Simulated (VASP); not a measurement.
OSZICAR of a VASP run on Al36Mo7S14:

**OSZICAR**
```
...
DAV:   7    -0.280515529604E+03    0.15567E-03   -0.24315E-03  1584   0.102E-01    0.309E-01
DAV:   8    -0.280515322025E+03    0.20758E-03   -0.10762E-03  1416   0.670E-02    0.164E-01
DAV:   9    -0.280515198927E+03    0.12310E-03   -0.42373E-04  1640   0.409E-02    0.995E-02
DAV:  10    -0.280514978021E+03    0.22091E-03   -0.45674E-04  1632   0.506E-02    0.663E-02
DAV:  11    -0.280514936501E+03    0.41520E-04   -0.23048E-04  1472   0.351E-02    0.433E-02
DAV:  12    -0.280514930511E+03    0.59898E-05   -0.59476E-05  1312   0.184E-02
  24 F= -.29968888E+03 E0= -.29968560E+03  d E =-.318040E-01
       N       E                     dE             d eps       ncg     rms          rms(c)
DAV:   1    -0.280509540252E+03    0.53962E-02   -0.23520E+00  1168   0.314E+00    0.784E-01
DAV:   2    -0.280515766912E+03   -0.62267E-02   -0.78046E-02  1470   0.587E-01    0.343E-01
DAV:   3    -0.280518299032E+03   -0.25321E-02   -0.12092E-02  1672   0.358E-01    0.355E-01
DAV:   4    -0.280514972953E+03    0.33261E-02   -0.87256E-03  1552   0.280E-01    0.237E-01
DAV:   5    -0.280515065909E+03   -0.92956E-04   -0.25995E-03  1472   0.113E-01    0.114E-01
DAV:   6    -0.280514968645E+03    0.97264E-04   -0.18476E-03  1392   0.102E-01    0.463E-02
DAV:   7    -0.280514882432E+03    0.86213E-04   -0.45418E-04  1536   0.592E-02    0.230E-02
DAV:   8    -0.280514881232E+03    0.12000E-05   -0.11989E-04  1416   0.287E-02    0.165E-02
DAV:   9    -0.280514881908E+03   -0.67613E-06   -0.14363E-05   864   0.104E-02
  25 F= -.29970404E+03 E0= -.29970093E+03  d E =-.151586E-01
       N       E                     dE             d eps       ncg     rms          rms(c)
DAV:   1    -0.280498814939E+03    0.16066E-01   -0.27852E+00  1168   0.342E+00    0.850E-01
DAV:   2    -0.280506076540E+03   -0.72616E-02   -0.92347E-02  1446   0.634E-01    0.392E-01
DAV:   3    -0.280505526833E+03    0.54971E-03   -0.34694E-03  1696   0.199E-01    0.308E-01
DAV:   4    -0.280511577558E+03   -0.60507E-02   -0.23207E-02  1632   0.431E-01    0.324E-01
DAV:   5    -0.280505594115E+03    0.59834E-02   -0.21490E-02  1600   0.409E-01    0.130E-01
DAV:   6    -0.280505260668E+03    0.33345E-03   -0.43717E-03  1472   0.160E-01    0.583E-02
DAV:   7    -0.280505116192E+03    0.14448E-03   -0.74099E-04  1448   0.761E-02    0.385E-02
DAV:   8    -0.280505112143E+03    0.40493E-05   -0.15003E-04  1480   0.278E-02    0.266E-02
DAV:   9    -0.280505109295E+03    0.28482E-05   -0.40745E-05  1264   0.152E-02
  26 F= -.29971089E+03 E0= -.29970787E+03  d E =-.220120E-01
       N       E                     dE             d eps       ncg     rms          rms(c)
DAV:   1    -0.280499366062E+03    0.57461E-02   -0.15973E+00  1192   0.265E+00    0.958E-01
DAV:   2    -0.280519360784E+03   -0.19995E-01   -0.12804E-01  1608   0.931E-01    0.422E-01
DAV:   3    -0.280638740784E+03   -0.11938E+00   -0.43844E-01  1712   0.210E+00    0.136E+00
DAV:   4    -0.280505957603E+03    0.13278E+00   -0.20265E-01  1760   0.149E+00    0.234E-01
DAV:   5    -0.280507629444E+03   -0.16718E-02   -0.14765E-02  1528   0.209E-01    0.272E-01
DAV:   6    -0.280507091541E+03    0.53790E-03   -0.21667E-03  1488   0.101E-01    0.208E-01
DAV:   7    -0.280507045686E+03    0.45855E-04   -0.47863E-04  1584   0.439E-02    0.107E-01
DAV:   8    -0.280506976293E+03    0.69393E-04   -0.32027E-04  1440   0.399E-02    0.421E-02
DAV:   9    -0.280506981254E+03   -0.49604E-05   -0.13581E-04  1608   0.250E-02    0.393E-02
DAV:  10    -0.280506981745E+03   -0.49089E-06   -0.15339E-05   912   0.121E-02
  27 F= -.29972441E+03 E0= -.29972105E+03  d E =-.135196E-01
       N       E                     dE             d eps       ncg     rms          rms(c)
DAV:   1    -0.280498982540E+03    0.79987E-02   -0.67485E-01  1184   0.172E+00    0.623E-01
DAV:   2    -0.280506398138E+03   -0.74156E-02   -0.50689E-02  1600   0.576E-01    0.251E-01
DAV:   3    -0.280555798076E+03   -0.49400E-01   -0.16454E-01  1712   0.130E+00    0.864E-01
DAV:   4    -0.280502024377E+03    0.53774E-01   -0.78123E-02  1776   0.937E-01    0.160E-01
DAV:   5    -0.280502552662E+03   -0.52829E-03   -0.49461E-03  1616   0.126E-01    0.169E-01
DAV:   6    -0.280502320135E+03    0.23253E-03   -0.83628E-04  1464   0.647E-02    0.123E-01
DAV:   7    -0.280502308144E+03    0.11991E-04   -0.18634E-04  1600   0.265E-02    0.532E-02
DAV:   8    -0.280502296127E+03    0.12017E-04   -0.95080E-05  1288   0.235E-02    0.207E-02
DAV:   9    -0.280502300005E+03   -0.38778E-05   -0.38231E-05  1256   0.153E-02
  28 F= -.29972733E+03 E0= -.29972369E+03  d E =-.164337E-01
       N       E                     dE             d eps       ncg     rms          rms(c)
DAV:   1    -0.280496535543E+03    0.57606E-02   -0.22748E+00  1168   0.320E+00    0.703E-01
DAV:   2    -0.280502573707E+03   -0.60382E-02   -0.72642E-02  1544   0.580E-01    0.362E-01
DAV:   3    -0.280513046873E+03   -0.10473E-01   -0.31420E-02  1728   0.599E-01    0.467E-01
DAV:   4    -0.280502254863E+03    0.10792E-01   -0.33168E-02  1720   0.584E-01    0.230E-01
DAV:   5    -0.280501782788E+03    0.47207E-03   -0.61336E-03  1464   0.183E-01    0.107E-01
DAV:   6    -0.280501472355E+03    0.31043E-03   -0.27059E-03  1424   0.130E-01    0.658E-02
DAV:   7    -0.280501431085E+03    0.41271E-04   -0.54067E-04  1560   0.631E-02    0.330E-02
DAV:   8    -0.280501432897E+03   -0.18126E-05   -0.15375E-04  1456   0.322E-02    0.321E-02
DAV:   9    -0.280501434529E+03   -0.16313E-05   -0.15643E-05   944   0.921E-03
  29 F= -.29973514E+03 E0= -.29973141E+03  d E =-.781255E-02
       N       E                     dE             d eps       ncg     rms          rms(c)
DAV:   1    -0.280501408231E+03    0.24666E-04   -0.43805E-05  1208   0.155E-02    0.115E-02
DAV:   2    -0.280501409041E+03   -0.80959E-06   -0.12935E-05   856   0.123E-02    0.932E-03
DAV:   3    -0.280501408217E+03    0.82357E-06   -0.58908E-06   744   0.103E-02    0.462E-03
DAV:   4    -0.280501412617E+03   -0.43994E-05   -0.14002E-05   976   0.127E-02
  30 F= -.29973514E+03 E0= -.29973136E+03  d E =-.781502E-02
       N       E                     dE             d eps       ncg     rms          rms(c)
DAV:   1    -0.280499239891E+03    0.21683E-02   -0.41496E-01  1192   0.139E+00    0.480E-01
DAV:   2    -0.280505229992E+03   -0.59901E-02   -0.32477E-02  1584   0.498E-01    0.279E-01
DAV:   3    -0.280528778567E+03   -0.23549E-01   -0.10426E-01  1624   0.103E+00    0.595E-01
DAV:   4    -0.280500758852E+03    0.28020E-01   -0.45316E-02  1656   0.716E-01    0.115E-01
DAV:   5    -0.280501075857E+03   -0.31701E-03   -0.36384E-03  1536   0.114E-01    0.118E-01
DAV:   6    -0.280501003669E+03    0.72188E-04   -0.83662E-04  1488   0.634E-02    0.893E-02
DAV:   7    -0.280500995526E+03    0.81428E-05   -0.11413E-04  1520   0.234E-02    0.376E-02
DAV:   8    -0.280500994775E+03    0.75039E-06   -0.51336E-05  1368   0.152E-02
  31 F= -.29973792E+03 E0= -.29973406E+03  d E =-.277653E-02
       N       E                     dE             d eps       ncg     rms          rms(c)
DAV:   1    -0.280501154611E+03   -0.15909E-03   -0.10655E-03  1256   0.703E-02    0.214E-02
DAV:   2    -0.280501266998E+03   -0.11239E-03   -0.32862E-04  1560   0.568E-02    0.371E-02
DAV:   3    -0.280501161941E+03    0.10506E-03   -0.34726E-04  1416   0.581E-02    0.145E-02
DAV:   4    -0.280501157619E+03    0.43222E-05   -0.32044E-05  1056   0.147E-02
  32 F= -.29973792E+03 E0= -.29973406E+03  d E =-.277994E-02
       N       E                     dE             d eps       ncg     rms          rms(c)
DAV:   1    -0.280499774669E+03    0.13873E-02   -0.13024E-01  1168   0.767E-01    0.195E-01
DAV:   2    -0.280500317776E+03   -0.54311E-03   -0.49156E-03  1504   0.173E-01    0.995E-02
DAV:   3    -0.280503646971E+03   -0.33292E-02   -0.11896E-02  1704   0.326E-01    0.217E-01
DAV:   4    -0.280500086392E+03    0.35606E-02   -0.81077E-03  1752   0.271E-01    0.575E-02
DAV:   5    -0.280500111083E+03   -0.24691E-04   -0.37535E-04  1632   0.419E-02    0.406E-02
DAV:   6    -0.280500113056E+03   -0.19732E-05   -0.16763E-04  1432   0.308E-02    0.284E-02
DAV:   7    -0.280500101447E+03    0.11609E-04   -0.29902E-05  1008   0.150E-02    0.135E-02
DAV:   8    -0.280500103783E+03   -0.23366E-05   -0.62663E-06   840   0.735E-03
  33 F= -.29973938E+03 E0= -.29973568E+03  d E =-.145474E-02
       N       E                     dE             d eps       ncg     rms          rms(c)
DAV:   1    -0.280498979842E+03    0.11216E-02   -0.30428E-02  1170   0.371E-01    0.959E-02
DAV:   2    -0.280499073317E+03   -0.93476E-04   -0.11141E-03  1496   0.760E-02    0.442E-02
DAV:   3    -0.280499328816E+03   -0.25550E-03   -0.83958E-04  1672   0.885E-02    0.648E-02
DAV:   4    -0.280499073757E+03    0.25506E-03   -0.80935E-04  1232   0.872E-02    0.297E-02
DAV:   5    -0.280499065298E+03    0.84590E-05   -0.87507E-05  1200   0.239E-02
  34 F= -.29973955E+03 E0= -.29973596E+03  d E =-.162907E-02
       N       E                     dE             d eps       ncg     rms          rms(c)
DAV:   1    -0.280498286781E+03    0.78698E-03   -0.77767E-02  1168   0.586E-01    0.187E-01
DAV:   2    -0.280498611942E+03   -0.32516E-03   -0.38643E-03  1480   0.134E-01    0.793E-02
DAV:   3    -0.280498676512E+03   -0.64570E-04   -0.34627E-04  1632   0.552E-02    0.645E-02
DAV:   4    -0.280498696415E+03   -0.19903E-04   -0.70127E-04  1376   0.810E-02    0.617E-02
DAV:   5    -0.280498600377E+03    0.96039E-04   -0.27139E-04  1536   0.538E-02    0.320E-02
DAV:   6    -0.280498597462E+03    0.29145E-05   -0.82225E-05  1512   0.256E-02
  35 F= -.29974026E+03 E0= -.29973680E+03  d E =-.710173E-03
```

Question: Which electronic solver shows in the log?

Answer: It is blocked Davidson (ALGO = Normal, or the opening steps of other solvers). The INCAR had ALGO = Normal.

Question: Can the final energy be trusted as converged?

Answer: The calculation finished and met its thresholds. It stopped with EDIFF = 1E-5, NELM = 100, NSW = 70 and EDIFFG = -0.03 after 35 ionic steps (PBE GGA with D3 dispersion (Becke-Johnson damping), plane waves, VASP's PBE PAW potentials (set 64)).

The cell is a stack of two materials on one in-plane lattice.
